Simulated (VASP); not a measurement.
Level of theory: LDA (Ceperley-Alder, Perdew-Zunger), VASP's LDA PAW potentials (set 64) (plane waves; VASP 6.6.1).

VASP input:

POSCAR:
```
HfPbO3
1
    4.0746781124     0.0000000000     0.0000000000
    0.0000000000     4.0746781124     0.0000000000
    0.0000000000     0.0000000000     4.0746781124
Hf Pb O
1 1 3
Direct
  0.5000000000   0.5000000000   0.5000000000
  0.0000000000   0.0000000000   0.0000000000
  0.0000000000   0.5000000000   0.5000000000
  0.5000000000   0.0000000000   0.5000000000
  0.5000000000   0.5000000000   0.0000000000
```

### KPOINTS
```
Automatic mesh
0
Gamma
6 6 6
0 0 0
```

INCAR:
```
# general
SYSTEM   = HfPbO3
PREC     = Accurate
ENCUT    = 520
LREAL    = .FALSE.   # projection in real space or not
LASPH    = .TRUE.   # aspherical one-centre terms

# electronic loop
EDIFF    = 1E-8   # SCF stop (eV)
NELM     = 100   # most electronic steps
ALGO     = Normal   # blocked Davidson
LMAXMIX  = 6   # l cut-off of mixed one-centre charges

# smearing
ISMEAR   = 0   # Gaussian
SIGMA    = 0.01

# ions
IBRION   = 8   # DFPT with symmetry
NSW      = 1   # most ionic steps

# output
LWAVE    = .FALSE.
LCHARG   = .FALSE.

# other
LEPSILON = .TRUE.
```

POTCAR, in this order: Hf_pv Pb_d O (LDA.64 set). Program: vasp_std.

Output of the run:

File OSZICAR:
```
...
RMM:  14    -0.234762082149E+00    0.67161E-07    0.44439E-07  4365   0.496E-04    0.496E-05
RMM:  15    -0.234762112723E+00   -0.30574E-07   -0.27619E-07  4249   0.474E-04    0.510E-05
RMM:  16    -0.234762099666E+00    0.13056E-07   -0.14782E-07  4069   0.465E-04    0.496E-05
RMM:  17    -0.234762097856E+00    0.18099E-08   -0.26960E-07  4082   0.459E-04    0.106E-05
RMM:  18    -0.234762093397E+00    0.44598E-08   -0.17918E-07  3706   0.457E-04    0.296E-06
RMM:  19    -0.234762098152E+00   -0.47554E-08   -0.23531E-07  3527   0.455E-04    0.210E-06
RMM:  20    -0.234762092137E+00    0.60154E-08   -0.23602E-07  3327   0.456E-04    0.478E-06
RMM:  21    -0.234762100493E+00   -0.83561E-08   -0.28448E-07  3213   0.454E-04    0.250E-06
RMM:  22    -0.234762090665E+00    0.98277E-08   -0.21650E-07  3152   0.454E-04    0.497E-06
RMM:  23    -0.234762102799E+00   -0.12134E-07   -0.31909E-07  3121   0.454E-04    0.536E-06
RMM:  24    -0.234762090488E+00    0.12311E-07   -0.16364E-07  3087   0.455E-04    0.190E-06
RMM:  25    -0.234762105704E+00   -0.15216E-07   -0.43671E-07  3029   0.455E-04    0.294E-06
RMM:  26    -0.234762089089E+00    0.16615E-07   -0.10683E-07  3007   0.454E-04    0.417E-06
RMM:  27    -0.234762106514E+00   -0.17425E-07   -0.47905E-07  2980   0.454E-04    0.504E-06
RMM:  28    -0.234762088766E+00    0.17748E-07   -0.23526E-07  2977   0.455E-04    0.330E-06
RMM:  29    -0.234762106579E+00   -0.17812E-07   -0.48790E-07  2960   0.455E-04    0.297E-06
RMM:  30    -0.234762088611E+00    0.17968E-07   -0.24706E-07  2954   0.455E-04    0.566E-06
RMM:  31    -0.234762106550E+00   -0.17939E-07   -0.47105E-07  2936   0.455E-04    0.636E-06
RMM:  32    -0.234762088474E+00    0.18075E-07   -0.15001E-07  2937   0.455E-04    0.351E-06
RMM:  33    -0.234762106621E+00   -0.18147E-07   -0.36248E-07  2934   0.455E-04    0.565E-06
RMM:  34    -0.234762088216E+00    0.18405E-07   -0.10164E-07  2910   0.455E-04    0.799E-06
RMM:  35    -0.234762106302E+00   -0.18086E-07   -0.36387E-07  2895   0.455E-04    0.603E-06
RMM:  36    -0.234762088450E+00    0.17852E-07   -0.14079E-07  2904   0.455E-04    0.557E-06
RMM:  37    -0.234762106283E+00   -0.17833E-07   -0.38836E-07  2900   0.455E-04    0.783E-06
RMM:  38    -0.234762088285E+00    0.17998E-07   -0.17330E-07  2898   0.455E-04    0.841E-06
RMM:  39    -0.234762105394E+00   -0.17109E-07   -0.36886E-07  2890   0.455E-04    0.494E-06
RMM:  40    -0.234762087822E+00    0.17571E-07   -0.19897E-07  2901   0.455E-04    0.822E-06
RMM:  41    -0.234762105332E+00   -0.17510E-07   -0.42868E-07  2894   0.455E-04    0.833E-06
RMM:  42    -0.234762088194E+00    0.17138E-07   -0.19704E-07  2876   0.455E-04    0.728E-06
RMM:  43    -0.234762105273E+00   -0.17079E-07   -0.46079E-07  2889   0.455E-04    0.718E-06
 Linear response progress:
  Degree of freedom:   2/  4
       N       E                     dE             d eps       ncg     rms          rms(c)
RMM:   1    -0.335087504342E+00   -0.33509E+00   -0.22333E-01  2841   0.430E+00
RMM:   2    -0.336834195222E+00   -0.17467E-02   -0.12021E-02  2973   0.822E-01    0.626E-02
RMM:   3    -0.336589859034E+00    0.24434E-03   -0.13316E-03  3226   0.227E-01    0.403E-02
RMM:   4    -0.336086819856E+00    0.50304E-03   -0.13003E-04  3266   0.753E-02    0.694E-03
RMM:   5    -0.336105397611E+00   -0.18578E-04   -0.19316E-05  3362   0.257E-02    0.390E-03
RMM:   6    -0.336111437425E+00   -0.60398E-05   -0.33057E-06  3357   0.106E-02    0.199E-03
RMM:   7    -0.336132933466E+00   -0.21496E-04   -0.12457E-06  3355   0.472E-03    0.403E-04
RMM:   8    -0.336125984362E+00    0.69491E-05    0.23785E-09  3321   0.241E-03    0.243E-04
RMM:   9    -0.336126151525E+00   -0.16716E-06   -0.22141E-07  3516   0.121E-03    0.274E-04
RMM:  10    -0.336125942404E+00    0.20912E-06   -0.21270E-07  3570   0.730E-04    0.314E-04
RMM:  11    -0.336124669398E+00    0.12730E-05   -0.34956E-08  3621   0.567E-04    0.589E-04
RMM:  12    -0.336123879882E+00    0.78952E-06   -0.41981E-09  3723   0.511E-04    0.902E-04
RMM:  13    -0.336125763875E+00   -0.18840E-05   -0.51838E-08  3665   0.576E-04    0.258E-04
RMM:  14    -0.336127725217E+00   -0.19613E-05   -0.18545E-07  4226   0.637E-04    0.543E-04
RMM:  15    -0.336126262221E+00    0.14630E-05   -0.20843E-07  3567   0.517E-04    0.492E-05
RMM:  16    -0.336126118609E+00    0.14361E-06   -0.17248E-07  3779   0.369E-04    0.121E-05
RMM:  17    -0.336126188450E+00   -0.69840E-07   -0.35161E-07  3769   0.332E-04    0.403E-05
RMM:  18    -0.336126109128E+00    0.79322E-07   -0.32246E-07  3931   0.318E-04    0.217E-05
RMM:  19    -0.336126041763E+00    0.67364E-07   -0.38144E-07  4048   0.316E-04    0.482E-06
RMM:  20    -0.336126069599E+00   -0.27836E-07   -0.40416E-07  3800   0.312E-04    0.603E-06
RMM:  21    -0.336126080385E+00   -0.10786E-07   -0.49692E-07  3578   0.309E-04    0.556E-06
RMM:  22    -0.336126081137E+00   -0.75191E-09   -0.51527E-07  3665   0.308E-04    0.578E-06
 Linear response progress:
  Degree of freedom:   3/  4
       N       E                     dE             d eps       ncg     rms          rms(c)
RMM:   1    -0.376453258886E+00   -0.37645E+00    0.34018E-01  3871   0.314E+00
RMM:   2    -0.368178282320E+00    0.82750E-02   -0.40130E-02  3386   0.721E-01    0.165E+00
RMM:   3    -0.369769644940E+00   -0.15914E-02   -0.49427E-03  3203   0.359E-01    0.914E-01
RMM:   4    -0.371735806192E+00   -0.19662E-02   -0.12910E-03  3201   0.192E-01    0.117E-01
RMM:   5    -0.371783268434E+00   -0.47462E-04   -0.11370E-04  3378   0.714E-02    0.580E-02
RMM:   6    -0.371720871657E+00    0.62397E-04   -0.24991E-05  3427   0.295E-02    0.375E-02
RMM:   7    -0.371702696156E+00    0.18176E-04   -0.56746E-06  3457   0.131E-02    0.108E-02
RMM:   8    -0.371689203994E+00    0.13492E-04   -0.79107E-07  3324   0.474E-03    0.354E-03
RMM:   9    -0.371702444151E+00   -0.13240E-04   -0.41193E-07  3483   0.280E-03    0.303E-03
RMM:  10    -0.371698549428E+00    0.38947E-05   -0.78555E-08  3570   0.107E-03    0.715E-05
RMM:  11    -0.371698294609E+00    0.25482E-06    0.33792E-08  3731   0.510E-04    0.322E-04
RMM:  12    -0.371698228564E+00    0.66045E-07   -0.24278E-08  3750   0.348E-04    0.149E-05
RMM:  13    -0.371698217053E+00    0.11511E-07   -0.53729E-08  3898   0.295E-04    0.642E-06
RMM:  14    -0.371698211375E+00    0.56784E-08   -0.97864E-08  3916   0.270E-04    0.298E-05
 Linear response progress:
  Degree of freedom:   4/  4
       N       E                     dE             d eps       ncg     rms          rms(c)
RMM:   1    -0.364684601741E+00   -0.36468E+00    0.27094E-01  5968   0.294E+00
RMM:   2    -0.359472467192E+00    0.52121E-02   -0.14726E-02  5066   0.672E-01    0.383E-01
RMM:   3    -0.360649197322E+00   -0.11767E-02   -0.29779E-03  5021   0.328E-01    0.218E-01
RMM:   4    -0.362236923419E+00   -0.15877E-02   -0.10161E-03  5109   0.164E-01    0.298E-02
RMM:   5    -0.362077810986E+00    0.15911E-03   -0.10684E-04  5472   0.606E-02    0.870E-03
RMM:   6    -0.362047261434E+00    0.30550E-04   -0.19104E-05  5660   0.234E-02    0.338E-03
RMM:   7    -0.362037078224E+00    0.10183E-04   -0.33459E-06  5688   0.861E-03    0.125E-03
RMM:   8    -0.362035253202E+00    0.18250E-05   -0.50181E-07  5888   0.297E-03    0.584E-04
RMM:   9    -0.362035959050E+00   -0.70585E-06   -0.25681E-08  5783   0.123E-03    0.207E-04
RMM:  10    -0.362037023645E+00   -0.10646E-05   -0.76376E-07  5928   0.689E-04    0.755E-05
RMM:  11    -0.362037092584E+00   -0.68940E-07   -0.14537E-07  6002   0.420E-04    0.399E-05
RMM:  12    -0.362037015408E+00    0.77177E-07    0.18467E-07  6035   0.340E-04    0.172E-05
RMM:  13    -0.362037062328E+00   -0.46920E-07    0.40509E-08  6303   0.305E-04    0.124E-05
RMM:  14    -0.362037060633E+00    0.16955E-08   -0.84292E-08  6246   0.290E-04    0.243E-06
 Linear response finished
```

### OUTCAR
```
------------------------ aborting loop because EDIFF is reached ----------------------------------------

 HEAD OF MICROSCOPIC STATIC DIELECTRIC TENSOR (INDEPENDENT PARTICLE, excluding Hartree and local field effects)
 ------------------------------------------------------
           7.093459    -0.000000     0.000000
          -0.000000     7.093459    -0.000000
          -0.000000     0.000000     7.093459
 ------------------------------------------------------

 MACROSCOPIC STATIC DIELECTRIC TENSOR (including local field effects in DFT)
 ------------------------------------------------------
           6.774453    -0.000000    -0.000000
           0.000000     6.774453    -0.000000
           0.000000     0.000000     6.774453
 ------------------------------------------------------

 PIEZOELECTRIC TENSOR (including local field effects)  for field in x, y, z        (e  Angst)
          XX          YY          ZZ          XY          YZ          ZX
  --------------------------------------------------------------------------------
  x     0.00000     0.00000     0.00000     0.00000     0.00000     0.00000
  y     0.00000     0.00000     0.00000     0.00000     0.00000     0.00000
  z     0.00000     0.00000     0.00000     0.00000     0.00000     0.00000

 PIEZOELECTRIC TENSOR (including local field effects)  for field in x, y, z        (C/m^2)
          XX          YY          ZZ          XY          YZ          ZX
  --------------------------------------------------------------------------------
  x     0.00000     0.00000     0.00000     0.00000     0.00000     0.00000
  y     0.00000     0.00000     0.00000     0.00000     0.00000     0.00000
  z     0.00000     0.00000     0.00000     0.00000     0.00000     0.00000

 BORN EFFECTIVE CHARGES (including local field effects) (in |e|, cummulative output)
 ---------------------------------------------------------------------------------
 ion    1
    1     5.69806     0.00000    -0.00000
    2     0.00000     5.69806     0.00000
    3    -0.00000    -0.00000     5.69806
 ion    2
    1     3.94120     0.00000    -0.00000
    2    -0.00000     3.94120    -0.00000
    3     0.00000    -0.00000     3.94120
 ion    3
    1    -4.60463     0.00000     0.00000
    2     0.00000    -2.51732     0.00000
    3     0.00000     0.00000    -2.51732
 ion    4
    1    -2.51732     0.00000    -0.00000
    2     0.00000    -4.60463    -0.00000
    3    -0.00000     0.00000    -2.51732
 ion    5
    1    -2.51732     0.00000    -0.00000
    2     0.00000    -2.51732    -0.00000
    3     0.00000     0.00000    -4.60463

   1 f  =   18.002002 THz   113.109917 2PiTHz  600.482164 cm-1    74.450266 meV
             X         Y         Z           dx          dy          dz
      2.037339  2.037339  2.037339     0.163124   -0.009153    0.000000
      0.000000  0.000000  0.000000     0.016300   -0.000915    0.000000
      0.000000  2.037339  2.037339    -0.953229   -0.009827   -0.000000
      2.037339  0.000000  2.037339     0.175130    0.053486    0.000000
      2.037339  2.037339  0.000000     0.175130   -0.009827   -0.000000

   2 f  =   18.002002 THz   113.109917 2PiTHz  600.482164 cm-1    74.450266 meV
             X         Y         Z           dx          dy          dz
      2.037339  2.037339  2.037339     0.000000    0.000000   -0.163380
      0.000000  0.000000  0.000000     0.000000    0.000000   -0.016325
      0.000000  2.037339  2.037339    -0.000000    0.000000   -0.175406
      2.037339  0.000000  2.037339     0.000000   -0.000000   -0.175406
      2.037339  2.037339  0.000000     0.000000    0.000000    0.954728

   3 f  =   18.002002 THz   113.109917 2PiTHz  600.482164 cm-1    74.450266 meV
             X         Y         Z           dx          dy          dz
      2.037339  2.037339  2.037339    -0.009153   -0.163124    0.000000
      0.000000  0.000000  0.000000    -0.000915   -0.016300   -0.000000
      0.000000  2.037339  2.037339     0.053486   -0.175130   -0.000000
      2.037339  0.000000  2.037339    -0.009827    0.953229    0.000000
      2.037339  2.037339  0.000000    -0.009827   -0.175130    0.000000

   4 f  =    4.332518 THz    27.222012 2PiTHz  144.517236 cm-1    17.917846 meV
             X         Y         Z           dx          dy          dz
      2.037339  2.037339  2.037339    -0.004604   -0.004553   -0.715262
      0.000000  0.000000  0.000000     0.002856    0.002825    0.443775
      0.000000  2.037339  2.037339     0.000163    0.002427    0.381276
      2.037339  0.000000  2.037339     0.002454    0.000161    0.381276
      2.037339  2.037339  0.000000     0.002454    0.002427    0.025286

   5 f  =    4.332518 THz    27.222012 2PiTHz  144.517236 cm-1    17.917846 meV
             X         Y         Z           dx          dy          dz
      2.037339  2.037339  2.037339     0.542484   -0.466210   -0.000524
      0.000000  0.000000  0.000000    -0.336577    0.289254    0.000325
      0.000000  2.037339  2.037339    -0.019178    0.248517    0.000279
      2.037339  0.000000  2.037339    -0.289176    0.016481    0.000279
      2.037339  2.037339  0.000000    -0.289176    0.248517    0.000019

   6 f  =    4.332518 THz    27.222012 2PiTHz  144.517236 cm-1    17.917846 meV
             X         Y         Z           dx          dy          dz
      2.037339  2.037339  2.037339    -0.466188   -0.542465    0.006454
      0.000000  0.000000  0.000000     0.289240    0.336566   -0.004004
      0.000000  2.037339  2.037339     0.016481    0.289166   -0.003440
      2.037339  0.000000  2.037339     0.248505    0.019177   -0.003440
      2.037339  2.037339  0.000000     0.248505    0.289166   -0.000228

   7 f  =    3.158504 THz    19.845466 2PiTHz  105.356351 cm-1    13.062517 meV
             X         Y         Z           dx          dy          dz
      2.037339  2.037339  2.037339     0.000000   -0.000000    0.000000
      0.000000  0.000000  0.000000    -0.000000    0.000000    0.000000
      0.000000  2.037339  2.037339    -0.000000    0.480911    0.213600
      2.037339  0.000000  2.037339    -0.472334    0.000000   -0.213600
      2.037339  2.037339  0.000000     0.472334   -0.480911    0.000000

   8 f  =    3.158504 THz    19.845466 2PiTHz  105.356351 cm-1    13.062517 meV
...
```
(Selected blocks of OUTCAR.)

**OUTCAR**
```
 val. band max:        4.3421510938   @ k =   0.5000   0.0000   0.0000

 cond. band min:       6.7191990252   @ k =   0.5000   0.0000   0.0000


 Fermi energy:         4.4720304648

 k-point     1 :       0.0000    0.0000    0.0000
  band No.  band energies     occupation
      1     -24.0619      2.00000
      2     -24.0619      2.00000
      3     -24.0619      2.00000
      4     -12.7866      2.00000
      5     -12.0167      2.00000
      6     -12.0167      2.00000
      7     -11.2263      2.00000
      8     -11.2263      2.00000
      9     -11.2263      2.00000
     10     -11.0385      2.00000
     11     -11.0385      2.00000
     12      -1.8057      2.00000
     13       1.4307      2.00000
     14       1.4307      2.00000
     15       1.4307      2.00000
     16       3.1494      2.00000
     17       3.1494      2.00000
     18       3.1494      2.00000
     19       3.8492      2.00000
     20       3.8492      2.00000
     21       3.8492      2.00000
     22       8.4275      0.00000
     23       8.4275      0.00000
     24       8.4275      0.00000
     25      11.0478      0.00000

 k-point     2 :       0.1667    0.0000    0.0000
  band No.  band energies     occupation
      1     -24.1085      2.00000
      2     -24.0605      2.00000
      3     -24.0605      2.00000
      4     -12.6500      2.00000
      5     -11.9704      2.00000
      6     -11.8802      2.00000
      7     -11.2330      2.00000
      8     -11.2330      2.00000
      9     -11.2256      2.00000
     10     -11.0884      2.00000
     11     -11.0049      2.00000
     12      -2.1218      2.00000
     13       1.4681      2.00000
     14       1.4681      2.00000
     15       1.6022      2.00000
     16       2.9528      2.00000
     17       2.9528      2.00000
     18       3.0835      2.00000
     19       3.2350      2.00000
     20       3.7969      2.00000
     21       3.7969      2.00000
     22       8.4397      0.00000
     23       8.9829      0.00000
...
```

The dielectric response may not be converged in the k-mesh; for small gaps it tends to come out too large. Unless said otherwise, spin-orbit coupling is left out, though it shifts the bands of the heavy elements here.

The structure comes from a computed database's HfPbO3 entry (Pm-3m); how it stands against other phases isn't given here. It was relaxed first, staying cubic, which changed the volume by -6 %. The cubic cell is a saddle point, not a minimum: further down the list of modes, cut here, three optical modes at Γ are imaginary (122i cm-1).
